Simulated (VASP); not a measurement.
# KRbHCl (P4/mmm) in VASP: single point with LDA

Aim: the single point of KRbHCl with LDA.

Everything below comes from runs of VASP 6.6.1. Logs are shortened: lines on timing, memory, paths and dates and some standing lists are left out, and cuts for length are marked.

## 1. The crystal as given

Symmetry: P4/mmm, No. 123, tetragonal system. The conventional cell has a = 4.356 Å, b = 4.356 Å, c = 6.160 Å, α = 90.00°, β = 90.00°, γ = 90.00°. K (site symmetry 4/mmm) has 2 H at 3.08 Å and 4 Cl at 3.08 Å as nearest neighbours. Rb (site symmetry 4/mmm) is surrounded by 2 Cl at 3.08 Å and 4 H at 3.08 Å. Around Cl (site symmetry 4/mmm) lie 2 Rb at 3.08 Å and 4 K at 3.08 Å. Around H (site symmetry 4/mmm) lie 2 K at 3.08 Å and 4 Rb at 3.08 Å.

The cell was built by a generator and needn't be a form met in nature.

## 2. Single point, LDA

Input file INCAR:

```
SYSTEM = KRbHCl
PREC = Accurate
ENCUT = 520
EDIFF = 1E-6
ISMEAR = 0
SIGMA = 0.1
LREAL = .False.
LASPH = .True.
NELM = 100
ALGO = Normal
ISIF = 2
LWAVE = .False.
LCHARG = .False.
GGA = CA
NBANDS = 21
```

Input file KPOINTS:

```
regular mesh
0
Gamma
  4 4 4
  0 0 0
```

Input file POSCAR:

```
KRbHCl
1.0
    4.3560812700      0.0000000000      0.0000000000
    0.0000000000      4.3560812700      0.0000000000
    0.0000000000      0.0000000000      6.1604292100
K Rb Cl H
1 1 1 1
Direct
    0.0000000000      0.0000000000      0.0000000000
    0.5000000000      0.5000000000      0.5000000000
    0.5000000000      0.5000000000      0.0000000000
    0.0000000000      0.0000000000      0.5000000000
```

Potentials or basis: VASP PAW LDA potentials, release 64 (K_sv, Rb_sv, Cl, H).

Command:

```
> cat potpaw_LDA.64/K_sv/POTCAR potpaw_LDA.64/Rb_sv/POTCAR potpaw_LDA.64/Cl/POTCAR potpaw_LDA.64/H/POTCAR > POTCAR
> mpirun -np 1 vasp_std > vasp.out
```

OUTCAR:

```text
SYSTEM = KRbHCl
   PREC = Accurate
   ENCUT = 520
   EDIFF = 1E-6
   ISMEAR = 0
   LREAL = .False.
   LASPH = .True.
   NELM = 100
   ISIF = 2
   GGA = CA

 ion  position               nearest neighbor table
   1  0.000  0.000  0.000-   3 3.08   3 3.08   3 3.08   3 3.08   2 4.36   2 4.36   2 4.36   2 4.36
                             2 4.36   2 4.36   2 4.36   2 4.36
   2  0.500  0.500  0.500-   3 3.08   3 3.08   4 3.08   4 3.08   4 3.08   4 3.08   1 4.36   1 4.36
                             1 4.36   1 4.36   1 4.36   1 4.36   1 4.36   1 4.36
   3  0.500  0.500  0.000-   2 3.08   2 3.08   1 3.08   1 3.08   1 3.08   1 3.08
   4  0.000  0.000  0.500-   2 3.08   2 3.08   2 3.08   2 3.08

  LATTYP: Found a simple tetragonal cell.
 ALAT       =     4.3560812700
 C/A-ratio  =     1.4142135622

  Lattice vectors:

 A1 = (   4.3560812700,   0.0000000000,   0.0000000000)
 A2 = (   0.0000000000,   4.3560812700,   0.0000000000)
 A3 = (   0.0000000000,   0.0000000000,   6.1604292100)

Analysis of symmetry for initial positions (statically):
=====================================================================
 Subroutine PRICEL returns:
 Original cell was already a primitive cell.

 Routine SETGRP: Setting up the symmetry group for a
 simple tetragonal supercell.

 Subroutine GETGRP returns: Found 16 space group operations
 (whereof 16 operations were pure point group operations)
 out of a pool of 16 trial point group operations.

The static configuration has the point symmetry D_4h.

Analysis of symmetry for dynamics (positions and initial velocities):
=====================================================================
 Subroutine PRICEL returns:
 Original cell was already a primitive cell.

 Routine SETGRP: Setting up the symmetry group for a
 simple tetragonal supercell.

 Subroutine GETGRP returns: Found 16 space group operations
 (whereof 16 operations were pure point group operations)
 out of a pool of 16 trial point group operations.

The dynamic configuration has the point symmetry D_4h.

 Subroutine INISYM returns: Found 16 space group operations
 (whereof 16 operations are pure point group operations),
 and found     1 'primitive' translations

----------------------------------------------------------------------------------------

                                     Primitive cell
[... 86 lines left out ...]
   ENCUT  =  520.0 eV  38.22 Ry    6.18 a.u.   8.10  8.10 11.45*2*pi/ulx,y,z
   NELM   =    100;   NELMIN=  2; NELMDL= -5     # of ELM steps
   EDIFF  = 0.1E-05   stopping-criterion for ELM
   LREAL  =      F    real-space projection
   EDIFFG = 0.1E-04   stopping-criterion for IOM
   NSW    =      0    number of steps for IOM
   IBRION =     -1    ionic relax: 0-MD 1-quasi-New 2-CG
   NFREE  =      0    steps in history (QN), initial steepest desc. (CG)
   ISIF   =      2    stress and relaxation
   ISYM   =      2    0-nonsym 1-usesym 2-fastsym
   POTIM  = 0.5000    time-step for ionic-motion
   TEBEG  =    0.0;   TEEND  =   0.0 temperature during run
   PSTRESS=    0.0 pullay stress
   NELECT =      26.0000    total number of electrons
   NUPDOWN=      -1.0000    fix difference up-down
   EMIN   =  10.00;   EMAX   =-10.00  energy-range for DOS
   EFERMI =   0.00;   METHOD = LEGACY
   ISMEAR =     0;   SIGMA  =   0.10  broadening in eV -4-tet -1-fermi 0-gaus
   EFERMI_NEDOS =   21; number of points for ismear=-14 and -15
   IALGO  =     38    algorithm
   IMIX   =      4    mixing-type and parameters
     AMIX     =   0.40;   BMIX     =  1.00
     AMIX_MAG =   1.60;   BMIX_MAG =  1.00
  volume/ion in A,a.u.               =      29.22       197.21
  Fermi-wavevector in a.u.,A,eV,Ry     =   0.991893  1.874407 13.386125  0.983852
  Thomas-Fermi vector in A             =   2.123667
   LORBIT       =      0    0 simple, 1 ext, 2 COOP (PROOUT), +10 PAW based schemes
   GGA     = CA    functional components
   LHFCALC =     F    Hartree Fock is set to
   AEXX    =    0.0000 exact exchange contribution
   IVDW    =     0    specifies the selected vdW correction
   LEPSILON=     F    determine dielectric tensor
   LRPA    =     F    only Hartree local field effects (RPA)
 non-spin polarized calculation
 Gauss-broadening in eV      SIGMA  =   0.10
  energy-cutoff  :      520.00
  volume of cell :      116.90
 maximum number of plane-waves:      3179
   NGX = 17   NGY = 17   NGZ = 23

 number of electron      26.0000004 magnetization

 Free energy of the ion-electron system (eV)
  ---------------------------------------------------
  ext. energy  EPLUGINS =         0.00000000
  ---------------------------------------------------
  free energy    TOTEN  =       -12.24194862 eV

  energy without entropy =      -12.24194862  energy(sigma->0) =      -12.24194862

 E-fermi :   0.0923     XC(G=0):  -7.8118

 val. band max:       -0.4401561842   @ k =   0.5000   0.0000   0.5000
 cond. band min:       2.5585526617   @ k =   0.0000   0.0000   0.5000
 fundamental gap:      2.9987088459
 Fermi energy:         0.0922539906

 k-point     1 :       0.0000    0.0000    0.0000
  band No.  band energies     occupation
      1     -29.7237      2.00000
      2     -26.3160      2.00000
      3     -15.0489      2.00000
      4     -13.4733      2.00000
      5     -13.4733      2.00000
      6     -13.4557      2.00000
[... 421 lines left out ...]
     20       7.2489      0.00000
     21       8.5617      0.00000

------------------------ aborting loop because EDIFF is reached ----------------------------------------

  FORCE on cell =-STRESS in cart. coord.  units (eV):
  Direction    XX          YY          ZZ          XY          YZ          ZX
  --------------------------------------------------------------------------------------
  -------------------------------------------------------------------------------------
  Total       -0.9567038     -0.9567038     -0.0893892      0.0000000      0.0000000     -0.0000000
  in kB      -13.1124894    -13.1124894     -1.2251590      0.0000000      0.0000000     -0.0000000
  external PRESSURE =      -9.1500459 kB  Pullay stress =       0.0000000 kB

 VOLUME and BASIS-vectors are now :
 -----------------------------------------------------------------------------
  energy-cutoff  :      520.00
  volume of cell :      116.90
      direct lattice vectors                 reciprocal lattice vectors
     4.356081270  0.000000000  0.000000000     0.229564128  0.000000000  0.000000000
     0.000000000  4.356081270  0.000000000     0.000000000  0.229564128  0.000000000
     0.000000000  0.000000000  6.160429210     0.000000000  0.000000000  0.162326352

 POSITION                                       TOTAL-FORCE (eV/Angst)
 -----------------------------------------------------------------------------------
      0.00000      0.00000      0.00000         0.000000      0.000000      0.000000
      2.17804      2.17804      3.08021         0.000000      0.000000      0.000000
      2.17804      2.17804      0.00000         0.000000      0.000000      0.000000
      0.00000      0.00000      3.08021         0.000000      0.000000      0.000000
 -----------------------------------------------------------------------------------
    total drift:                                0.000000     -0.000000     -0.000000

  FREE ENERGIE OF THE ION-ELECTRON SYSTEM (eV)
  ---------------------------------------------------
  free  energy   TOTEN  =       -12.2419486245 eV

  energy  without entropy=      -12.2419486245  energy(sigma->0) =      -12.24194862
```

stdout:

```text
POSCAR found type information on POSCAR K RbClH
 POSCAR found :  4 types and       4 ions
 scaLAPACK will be used
 LDA part: xc-table for (Slater(with rela. corr.)+CA(PZ))
 , standard interpolation
 POSCAR, INCAR and KPOINTS ok, starting setup
 FFT: planning ... GRIDC
 FFT: planning ... GRID_SOFT
 FFT: planning ... GRID
 WAVECAR not read
 entering main loop
```

Wall time 19 s (1 thread of Intel Xeon Platinum 8488C (Sapphire Rapids), shared host); peak memory 0.21 GiB.

Results:

| Property | Result |
| --- | --- |
| Free energy | -12.2419 eV |
| Pressure | -0.9 GPa |
| Band gap on the k mesh | 3.00 eV, indirect (least direct gap 3.32 eV) |
